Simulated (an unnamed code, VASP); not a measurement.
**SnS2: VASP beside the unnamed code**

Wanted: the spread between two codes on one cell, functional and k mesh. Of the first pair: The structure shown is the end of the unnamed-code relaxation below.

Calculated with the unnamed code; plane waves, with VASP 6.6.1 beside it; PBE with D3(BJ).

## Step 1: Set-up

The cell holds 3 atoms: 1 Sn and 2 S. Its edges and angles: a = 3.664 Å, b = 3.664 Å, c = 29.680 Å, α = 90.0°, β = 90.0°, γ = 120.0°. Vacuum lies along c.

## Step 2: unnamed code: relaxation, PBE with D3(BJ)

The unnamed code runs on its PAW soft_1 files.

This run makes the geometry at which the two programs are then compared.

File input.yaml:

```yaml
crystal:
  lattice:
    - [3.6643901664, 0.0, 0.0]
    - [-1.8321950832, 3.1734549735, 0.0]
    - [0.0, 0.0, 29.68003664]
  atoms:
    - { symbol: Sn, position: [0.0, 0.0, 0.319069687] }
    - { symbol: S, position: [0.3333333333, 0.6666666667, 0.3690748219] }
    - { symbol: S, position: [0.6666666667, 0.3333333333, 0.2690645521] }
  periodic: [true, true, false]
kpoints:
  mp_grid: { grid: [9, 9, 1] }
hamiltonian:
  xc: pbe
  dispersion: d3bj
  pseudopotentials: { kind: paw, paw: { folder: soft_1 } }
scf:
  occupations: { method: fixed }
output:
  forces: true
  stress: true
  eigenvalues: true
relax:
  adjacent_minimum: "off"
  f_tol: 0.001
  max_steps: 60
  cell: { stress_2d_tol: 0.002 }
```

Command:

```sh
$ dft run input.yaml --threads 8 --pin off --max-ram 20480MiB --backend cpu --events-out ev --progress --plain --runs-dir out
```

Numbers of over 12 decimals in the logs are rounded to 6 here.

Output:

```text
Engine: dft, aarch64-unknown-linux-gnu
Pseudopotentials: kind: paw
Pseudopotential: Sn, paw, valence charge 14, recommended cutoff 420 eV (normal), soft_1/Sn.paw
Pseudopotential: S, paw, valence charge 6, recommended cutoff 420 eV (normal), soft_1/S.paw
Functional definition: PBE
  parameter kappa = 0.804
  parameter beta = 0.066725
  exchange = pbe_x(kappa = kappa, mu = beta*pi^2/3)
  correlation = pbe_c(beta = beta)
Crystal: 3 atoms, lattice volume = 345.143 Å³
Basis set: ecut = 420 eV, 6675 PW (Γ), exchange–correlation on 50×50×400 points (8 copies of the dense FFT grid, shifted against one another)
Bands: 17, of which v1, the nominal top of the filled ones, is band 13 counted from 1 (12 counted from 0)
Symmetry: 12 space group operations
Space group: P-3m1 (ITA 164), of the structure as read, at distance tolerance 7.0e-5 Å
k-points: 12 of 81
Non-local potential: Sn, projectors of the file, l = 0: 2, l = 1: 2, l = 2: 2, l = 3: 1
Non-local potential: S, projectors of the file, l = 0: 2, l = 1: 2, l = 2: 1
PAW form: soft (Blöchl's): semilocal exchange-correlation on the pseudo side does not see the compensation charge
PAW one-centre angular grid: Sn, 590 points (default); XC on 64 Gauss nodes
PAW one-centre angular grid: S, 110 points (default); XC on 64 Gauss nodes
Initial density: superposition of atomic densities (neutral atoms: chi_scale 0, normalization atom)
Initial wavefunctions: pseudopotential atomic-orbital guess
Functional: x = pbe(κ = 0.804, μ = 0.219515), c = pbe(β = 0.066725)
SCF iter   1: F=—  HF=-7830.765861 eV  |F-HF|=—  |Δ(HF+E_count)|=         —  Δρ=1.80e-2  dr2=1.79e0  ethr=3.10e-3  ⟨swp⟩=8.0  Hψ=1321  notcnv=0  defer=21
preconditioner: auto → none  [insulator: Δε(μ)=2.115 eV  Ē_g=15.626 eV  n_scr=16 (ndim 8)  ℏωp=10.2 eV  f_vac=0.764  ε∞_Penn≈1.4]
SCF iter   2: F=—  HF=-7830.327763 eV  |F-HF|=—  |Δ(HF+E_count)|=   4.38e-1  Δρ=8.50e-3  dr2=3.86e-1  ethr=3.10e-3  ⟨swp⟩=5.2  Hψ=678  notcnv=0  defer=21
SCF iter   3: F=—  HF=-7830.250481 eV  |F-HF|=—  |Δ(HF+E_count)|=   7.73e-2  Δρ=4.31e-3  dr2=6.57e-2  ethr=1.48e-3  ⟨swp⟩=4.6  Hψ=488  notcnv=0  defer=23
SCF iter   4: F=—  HF=-7830.244083 eV  |F-HF|=—  |Δ(HF+E_count)|=   6.40e-3  Δρ=1.80e-3  dr2=7.66e-3  ethr=2.53e-4  ⟨swp⟩=3.7  Hψ=433  notcnv=0  defer=23
SCF iter   5: F=—  HF=-7830.244002 eV  |F-HF|=—  |Δ(HF+E_count)|=   8.02e-5  Δρ=3.36e-4  dr2=2.73e-4  ethr=2.94e-5  ⟨swp⟩=3.5  Hψ=363  notcnv=0  defer=24
SCF iter   6: F=—  HF=-7830.244136 eV  |F-HF|=—  |Δ(HF+E_count)|=   1.33e-4  Δρ=7.48e-5  dr2=1.62e-5  ethr=1.05e-6  ⟨swp⟩=3.0  Hψ=441  notcnv=0  defer=23
SCF iter   7: F=—  HF=-7830.244143 eV  |F-HF|=—  |Δ(HF+E_count)|=   6.87e-6  Δρ=3.82e-5  dr2=5.65e-6  ethr=6.23e-8  ⟨swp⟩=3.3  Hψ=459  notcnv=0  defer=24
SCF iter   8: F=—  HF=-7830.244140 eV  |F-HF|=—  |Δ(HF+E_count)|=   2.44e-6  Δρ=2.01e-5  dr2=1.46e-6  ethr=2.17e-8  ⟨swp⟩=2.5  Hψ=392  notcnv=0  defer=24
SCF iter   9: F=—  HF=-7830.244139 eV  |F-HF|=—  |Δ(HF+E_count)|=   7.88e-7  Δρ=5.57e-6  dr2=1.01e-7  ethr=5.63e-9  ⟨swp⟩=2.3  Hψ=356  notcnv=0  defer=24
SCF iter  10: F=-7830.244139 eV  HF=-7830.244139 eV  |F-HF|=1.24e-8  |Δ(HF+E_count)|=   6.45e-8  Δρ=1.75e-6  dr2=1.01e-8  ethr=3.85e-10  ⟨swp⟩=20.1  Hψ=1970  notcnv=0
SCF 1 converged in 10 iterations: F = -7830.244139 eV  dr2 = 1.01e-8
  greatest PAW one-centre occupation: 0.993 electrons in one spin orbital (limit 2), on the Sn atom at site 0 (counted from 0), in its partial waves of l = 2
relax step   1: F+E_penalty+E_count = -7830.24413941 eV  Δ(F+E_penalty+E_count) = +0.000e0 eV  max|allowed force component| = 6.153e-5 eV/Å  Δτ_max = 0.0000 Å  P = +0.002 N/m  Ω = 345.143 Å³  fix = [c, alpha, beta]  reactions: c +0.000 N/m  (10 SCF iters, dr2 threshold 1.00e-7 eV, accepted)
Initial density: handed on by an earlier stage of this run
Initial wavefunctions: pseudopotential atomic-orbital guess (no wavefunctions were taken with the density)
iter 1 solved again at ethr=1.67e-6 eV; its pass at ethr=3.10e-3 eV (dr2=4.34e-4 eV) is discarded
SCF iter   1: F=—  HF=-7830.244128 eV  |F-HF|=—  |Δ(HF+E_count)|=         —  Δρ=2.69e-6  dr2=3.48e-8  ethr=1.67e-6  ⟨swp⟩=6.8  Hψ=2207  notcnv=0  defer=23
eigensolver tolerance schedule: the retry pair's looser diagonalisation over-reported the residual by 12487.39 of it (diagonalisation noise at an unbounded share of the residual, at the tolerance the schedule requests for it); recorded, not acted on — ethr = c·dr2/N_el stays at c = 1.0e-1
preconditioner: auto → none  [insulator: Δε(μ)=1.635 eV  Ē_g=15.972 eV  n_scr=16 (ndim 8)  ℏωp=10.2 eV  f_vac=0.770  ε∞_Penn≈1.4]
SCF iter   2: F=—  HF=-7830.244139 eV  |F-HF|=—  |Δ(HF+E_count)|=   1.11e-5  Δρ=1.93e-6  dr2=6.70e-8  ethr=1.34e-10  ⟨swp⟩=6.6  Hψ=845  notcnv=0  defer=23
SCF iter   3: F=—  HF=-7830.244139 eV  |F-HF|=—  |Δ(HF+E_count)|=   1.69e-8  Δρ=6.30e-7  dr2=3.23e-9  ethr=1.34e-10  ⟨swp⟩=2.3  Hψ=287  notcnv=0  defer=23
SCF iter   4: F=—  HF=-7830.244139 eV  |F-HF|=—  |Δ(HF+E_count)|=  5.61e-10  Δρ=2.39e-7  dr2=2.26e-10  ethr=1.24e-11  ⟨swp⟩=3.6  Hψ=364  notcnv=0  defer=23
SCF iter   5: F=—  HF=-7830.244139 eV  |F-HF|=—  |Δ(HF+E_count)|=  2.00e-11  Δρ=1.15e-7  dr2=6.57e-11  ethr=8.67e-13 (applied; sched 1.00e-12)  ⟨swp⟩=3.0  Hψ=432  notcnv=0  defer=23
SCF iter   6: F=—  HF=-7830.244139 eV  |F-HF|=—  |Δ(HF+E_count)|=  1.73e-11  Δρ=2.94e-8  dr2=5.61e-12  ethr=2.53e-13 (applied; sched 1.00e-12)  ⟨swp⟩=3.2  Hψ=352  notcnv=0  defer=23
SCF iter   7: F=—  HF=-7830.244139 eV  |F-HF|=—  |Δ(HF+E_count)|=  9.09e-12  Δρ=7.38e-9  dr2=3.60e-13  ethr=2.16e-14 (applied; sched 1.00e-12)  ⟨swp⟩=3.2  Hψ=339  notcnv=0  defer=23
SCF iter   8: F=—  HF=-7830.244139 eV  |F-HF|=—  |Δ(HF+E_count)|=    0.00e0  Δρ=5.33e-9  dr2=2.62e-13  ethr=1.00e-12  ⟨swp⟩=23.8  Hψ=2063  notcnv=0
SCF iter   9: F=-7830.244139 eV  HF=-7830.244139 eV  |F-HF|=4.55e-12  |Δ(HF+E_count)|=  6.37e-12  Δρ=2.65e-9  dr2=6.27e-14  ethr=1.00e-12  ⟨swp⟩=4.6  Hψ=856  notcnv=0
SCF 2 converged in 9 iterations: F = -7830.244139 eV  dr2 = 6.27e-14
relax step   2: F+E_penalty+E_count = -7830.24413942 eV  Δ(F+E_penalty+E_count) = -6.296e-9 eV  max|allowed force component| = 5.025e-5 eV/Å  Δτ_max = 0.0000 Å  P = +0.002 N/m  Ω = 345.143 Å³  fix = [c, alpha, beta]  reactions: c +0.000 N/m  stress off target by 1.54e-3 N/m on what of the cell is left free  SCF on the basis re-selected at this cell (its energy is not comparable with the rows above)  (9 SCF iters)
basis re-selected at this cell: Δ(F+E_penalty+E_count) = -6.296e-9 eV, ΔP = -0.000 N/m vs the last step (what re-selecting the basis moved, of the pressure what is left beyond the Pulay correction that the steps carried, after the strain that the cell walked since its last selection, with what the two solves' SCF thresholds leave and, on support functions, any second-order correction that the steps lacked; it is no m [...]
SCF converged after 9 iterations
Free energy (F): -7830.244139 eV
Harris-Foulkes:  -7830.244139 eV  (|F-HF|=4.55e-12)
Internal energy: -7830.244139 eV  (E = F + TS)
E sigma→0 (E₀):  -7830.244139 eV
Fermi energy:    -6.768624 eV
--- Per-component energies (eV) ---
  E_band       = -458.800279
  E_kinetic    = 378.591366
  E_local      = -33456.299968  (includes V_loc(G=0)·N_el)
  E_nonlocal   = 214.320902
  E_hartree    = 16497.425743
  E_xc         = -302.104940
  E_vxc        = -243.763068  (∫ρ·V_xc dr)
  E_paw        = -5589.120145  (= ΣΔE_a)
  E_vpaw       = -346.501271  (= ΣTr[D̂ρ^β])
  E_aug_tail   = 0.000294  (compensation charges beyond the density's cutoff)
  E_ewald      = 14427.638355
  E_disp       = -0.695746  (pairwise vdW)
  E_smearing   = -0.000000  (= −TS)
  E_closure    = 0.000000  (closes the sum)
  Σ components = -7830.244139   (vs F -7830.244139, Δ=0.00e0)
--- Forces (eV/Å), atoms counted from 1 ---
  atom   1  Sn     0.00000000     0.00000000     0.00000000
  atom   2  S      0.00000000     0.00000000    -0.00005025
  atom   3  S     -0.00000000    -0.00000000     0.00005025
  max |Σ_I F_I| component: 6.78e-21 eV/Å
--- 2D stress c σ (N/m, compression-positive) ---
        0.001538       0.000000       0.000000
       -0.000000       0.001538       0.000000
        0.000000       0.000000       0.000000
  P = ½ c Tr σ = 0.0015 N/m
--- Band table (eV; the first three rows and the last of 12) ---
  k-point 0: bands = [... 9 lower, -7.2313, -7.2313, -6.8543, -6.8543, -4.3336, -2.9032, -1.2997, -1.2997]
  k-point 1: bands = [... 9 lower, -7.5886, -7.5643, -7.3586, -6.7686, -3.9031, -2.3061, -1.4457, -1.0094]
  k-point 2: bands = [... 9 lower, -8.2777, -8.1681, -7.4204, -6.8066, -4.0104, -1.9007, -0.6810, -0.4526]
  k-point 11: bands = [... 9 lower, -10.2981, -9.8908, -7.4171, -7.4171, -4.1071, -0.6439, -0.6439, 0.7811]
--- Relaxed structure (1 steps of the walk, 1 accepted, 1 SCFs on fresh bases) ---
  F+E_penalty+E_count = -7830.24413942 eV   max|allowed force component| = 5.025e-5 eV/Å   (the final SCF, on the basis selected at the relaxed cell)
  cell:  # Å, volume = 345.1425 Å³
    - [3.664390, 0.0, 0.0]
    - [-1.832195, 3.173455, 0.0]
    - [0.0, 0.0, 29.68003664]
  atoms:
    - { symbol: Sn, position: [0.0, 0.0, 0.319070] }
    - { symbol: S, position: [0.333333, 0.666667, 0.369075] }
    - { symbol: S, position: [0.666667, 0.333333, 0.269065] }
```

It took 1.9 s on 8 threads of Arm Neoverse V2, shared host; peak memory 0.71 GiB.

## Step 3: VASP: single point, PBE with D3(BJ), relaxed cell, pair 1

The same cell, functional and mesh now go to VASP, with its own data sets.

Lines of VASP's logs that name or quote its potential files are left out.

File INCAR:

```
SYSTEM = SnS2
PREC = Accurate
ENCUT = 400
EDIFF = 1E-06
NELM = 120
ISMEAR = 0
SIGMA = 0.01
LREAL = .FALSE.
ALGO = Normal
GGA = PE
IVDW = 12
NBANDS = 19
LORBIT = 11
LWAVE = .FALSE.
LCHARG = .FALSE.
ISIF = 2
LDIPOL = .TRUE.
IDIPOL = 3
DIPOL = 0.5 0.5 0.319
LVHAR = .TRUE.
LASPH = .TRUE.
GGA_COMPAT = .FALSE.
EFERMI = MIDGAP
NELMDL = -8
KPAR = 2
```

File POSCAR:

```
SnS2
1.0
    3.6643901664      0.0000000000      0.0000000000
   -1.8321950832      3.1734549735      0.0000000000
    0.0000000000      0.0000000000     29.6800366400
Sn S
1 2
Direct
    0.0000000000      0.0000000000      0.3190696870
    0.3333333333      0.6666666667      0.3690748219
    0.6666666667      0.3333333333      0.2690645521
```

File KPOINTS:

```
Automatic mesh
0
Gamma
9 9 1
0 0 0
```

The projector-augmented-wave data sets are Sn_d and S (PBE family, release 64).

Command:

```sh
$ mpirun -np 2 vasp_std
```

Output:

```text
[banner, memory and clock lines left out]
running    2 mpi-ranks, on    1 nodes
 distrk:  each k-point on    1 cores,    2 groups
 distr:  one band on    1 cores,    1 groups

 POSCAR found type information on POSCAR SnS
 POSCAR found :  2 types and       3 ions
 LDA part: xc-table for (Slater+PW92), standard interpolation
 POSCAR, INCAR and KPOINTS ok, starting setup
 FFT: planning ... GRIDC
 FFT: planning ... GRID_SOFT
 FFT: planning ... GRID
 WAVECAR not read
 entering main loop
       N       E                     dE             d eps       ncg     rms          rms(c)
DAV:   1     0.171050543597E+03    0.17105E+03   -0.95529E+03   552   0.854E+02
DAV:   2     0.806782856556E+01   -0.16298E+03   -0.15800E+03   619   0.214E+02
DAV:   3    -0.130570988205E+02   -0.21125E+02   -0.21055E+02   568   0.878E+01
DAV:   4    -0.137160322160E+02   -0.65893E+00   -0.65808E+00   668   0.189E+01
DAV:   5    -0.137259102147E+02   -0.98780E-02   -0.98766E-02   687   0.222E+00
DAV:   6    -0.137261689117E+02   -0.25870E-03   -0.25870E-03   676   0.291E-01
DAV:   7    -0.137261730649E+02   -0.41532E-05   -0.41531E-05   714   0.367E-02
DAV:   8    -0.137261731717E+02   -0.10682E-06   -0.10682E-06   561   0.540E-03    0.835E+00
DAV:   9    -0.132325695676E+02    0.49360E+00   -0.11040E+00   693   0.112E+01    0.612E+00
DAV:  10    -0.132219212297E+02    0.10648E-01   -0.49315E-01   585   0.464E+00    0.909E-01
DAV:  11    -0.132058978534E+02    0.16023E-01   -0.86341E-02   653   0.288E+00    0.705E-01
DAV:  12    -0.132064289448E+02   -0.53109E-03   -0.53928E-03   523   0.468E-01    0.162E-01
DAV:  13    -0.132064417390E+02   -0.12794E-04   -0.65032E-04   641   0.255E-01    0.105E-01
DAV:  14    -0.132064978831E+02   -0.56144E-04   -0.12782E-04   561   0.728E-02    0.341E-02
DAV:  15    -0.132065228464E+02   -0.24963E-04   -0.12242E-05   659   0.263E-02    0.212E-02
DAV:  16    -0.132065727097E+02   -0.49863E-04   -0.89170E-06   464   0.225E-02    0.949E-03
DAV:  17    -0.132065927370E+02   -0.20027E-04   -0.13165E-06   524   0.632E-03    0.656E-03
DAV:  18    -0.132066668735E+02   -0.74137E-04   -0.87076E-06   453   0.150E-02    0.107E-02
DAV:  19    -0.132066765799E+02   -0.97064E-05   -0.99828E-07   524   0.735E-03    0.647E-03
DAV:  20    -0.132066859864E+02   -0.94065E-05   -0.51403E-07   487   0.493E-03    0.295E-03
DAV:  21    -0.132066891028E+02   -0.31164E-05   -0.71826E-08   524   0.174E-03    0.848E-04
DAV:  22    -0.132066929568E+02   -0.38540E-05   -0.55267E-08   487   0.855E-04    0.909E-04
DAV:  23    -0.132066945777E+02   -0.16209E-05   -0.26588E-08   486   0.593E-04    0.718E-04
DAV:  24    -0.132066955637E+02   -0.98597E-06   -0.14901E-08   454   0.605E-04
   1 F= -.13902596E+02 E0= -.13902596E+02  d E =0.000000E+00
```

OUTCAR, selected parts (step 3):

```text
ion  position               nearest neighbor table
   1  0.000  0.000  0.319-   2 2.58   3 2.58   2 2.58   3 2.58   2 2.58   3 2.58
   2  0.333  0.667  0.369-   1 2.58   1 2.58   1 2.58
   3  0.667  0.333  0.269-   1 2.58   1 2.58   1 2.58

  LATTYP: Found a hexagonal cell.
 ALAT       =     3.6643901664
 C/A-ratio  =     8.0995841852

 Subroutine GETGRP returns: Found 12 space group operations
 (whereof  6 operations were pure point group operations)

The static configuration has the point symmetry C_3v.
 The point group associated with its full space group is D_3d.

 Found     12 irreducible k-points:

   k-points           NKPTS =     12   k-points in BZ     NKDIM =     12   number of bands    NBANDS=     19

   dimension x,y,z NGX =    24 NGY =   24 NGZ =  196
   dimension x,y,z NGXF=    48 NGYF=   48 NGZF=  392

   ENCUT  =  400.0 eV  29.40 Ry    5.42 a.u.   5.98  5.98 48.40*2*pi/ulx,y,z

   NELECT =      26.0000    total number of electrons

 k-points in reciprocal lattice and weights: Automatic mesh
   0.00000000  0.00000000  0.00000000       0.012
   0.11111111 -0.00000000  0.00000000       0.074
   0.22222222 -0.00000000  0.00000000       0.074
   0.33333333 -0.00000000  0.00000000       0.074
   0.44444444 -0.00000000  0.00000000       0.074
   0.11111111  0.11111111  0.00000000       0.074
   0.22222222  0.11111111  0.00000000       0.148
   0.33333333  0.11111111  0.00000000       0.148
   0.44444444  0.11111111  0.00000000       0.074
   0.22222222  0.22222222  0.00000000       0.074
   0.33333333  0.22222222  0.00000000       0.148
   0.33333333  0.33333333  0.00000000       0.025

 dipolmoment           0.000000      0.000000      0.000000 electrons x Angstroem

 average (electrostatic) potential at core
       1-110.8802       2 -94.8076       3 -94.8076

 E-fermi :  -3.7159

 k-point     1 :       0.0000    0.0000    0.0000
  band No.  band energies     occupation
    ...
      9      -5.4044      2.00000
     10      -4.9949      2.00000
     11      -4.9949      2.00000
     12      -4.6181      2.00000
     13      -4.6181      2.00000
     14      -2.0811      0.00000
     15      -0.6616      0.00000
     16       0.9464      0.00000
     17       0.9464      0.00000
     18       1.8460      0.00000
    ...

 k-point     2 :       0.1111   -0.0000    0.0000
  band No.  band energies     occupation
    ...
      9      -5.9079      2.00000
     10      -5.3520      2.00000
     11      -5.3394      2.00000
     12      -5.1221      2.00000
     13      -4.5329      2.00000
     14      -1.6561      0.00000
     15      -0.0634      0.00000
     16       0.7975      0.00000
     17       1.2370      0.00000
     18       1.9702      0.00000
    ...

 k-point     3 :       0.2222   -0.0000    0.0000
  band No.  band energies     occupation
    ...
      9      -7.2569      2.00000
     10      -6.0438      2.00000
     11      -5.9312      2.00000
     12      -5.1942      2.00000
     13      -4.5713      2.00000
     14      -1.7726      0.00000
     15       0.3469      0.00000
     16       1.5621      0.00000
     17       1.7939      0.00000
     18       2.3122      0.00000
    ...

 Edisp (eV)   -0.69590

  Total      -0.05471    -0.05471    -0.04328    -0.00000     0.00000     0.00000
  in kB      -0.25395    -0.25395    -0.20089    -0.00000     0.00000     0.00000
  external pressure =       -0.24 kB  Pullay stress =        0.00 kB

  energy-cutoff  :      400.00
  volume of cell :      345.14
      direct lattice vectors                 reciprocal lattice vectors
     3.664390166  0.000000000  0.000000000     0.272896704  0.157556986  0.000000000
    -1.832195083  3.173454974  0.000000000     0.000000000  0.315113971  0.000000000
     0.000000000  0.000000000 29.680036640     0.000000000  0.000000000  0.033692681

 POSITION                                       TOTAL-FORCE (eV/Angst)
 -----------------------------------------------------------------------------------
      0.00000      0.00000      9.47000        -0.000000      0.000000     -0.000000
     -0.00000      2.11564     10.95415        -0.000000      0.000000     -0.005171
      1.83220      1.05782      7.98585         0.000000     -0.000000      0.005171
 -----------------------------------------------------------------------------------
    total drift:                                0.000000      0.000000     -0.000015

  FREE ENERGIE OF THE ION-ELECTRON SYSTEM (eV)
  ---------------------------------------------------
  free  energy   TOTEN  =       -13.9025961684 eV

  energy  without entropy=      -13.9025961684  energy(sigma->0) =      -13.90259617

 vacuum level on the upper side and lower side of the slab         2.218         2.218

 total charge
# of ion       s       p       d       tot
------------------------------------------
    1        1.018   1.027  10.139  12.184
    2        1.364   2.333   0.000   3.697
    3        1.364   2.333   0.000   3.697
--------------------------------------------------
tot          3.747   5.693  10.139  19.578

[... 3 further parts left out ...]
```

The run ends at a pressure of -0.02 GPa, with forces up to 0.0052 eV/Å.

## Step 4: Differences

Known differences besides the potentials themselves: fixed occupations in the unnamed code, narrow Gaussian smearing in VASP; the unnamed code cuts the interaction across the vacuum, VASP repeats the sheet with a dipole correction (LDIPOL); the cutoff is 420 eV in the unnamed code and 400 eV in VASP. Total energies have different zeros and are not compared.

Compared:

```csv
quantity,unnamed code,VASP,difference
gap on the k mesh (eV),1.634,1.634,0.000
```

The largest component of a force difference here is 5 meV/Å. A gap on the mesh is an upper bound, since the band edges may lie between its points. Where the cell holds vacuum, a pressure given here is an average over it and none of the material.

(Continued in part 2 of 2.)

[Lines on the potential files, build, host, timing and source positions are cut from VASP's logs without a mark.]

[Logs are printed without paths, hosts, clocks, repeated set-up lines and the standing remarks that a program may print on its own settings, such as how far it seeks lower states.]

[Hosts, paths, dates, database ids (printed as entryN), source tags and the programs' standing remarks are cut or masked in the printed files.]

[VASP runs that did not converge can be left out without a line of their own.]
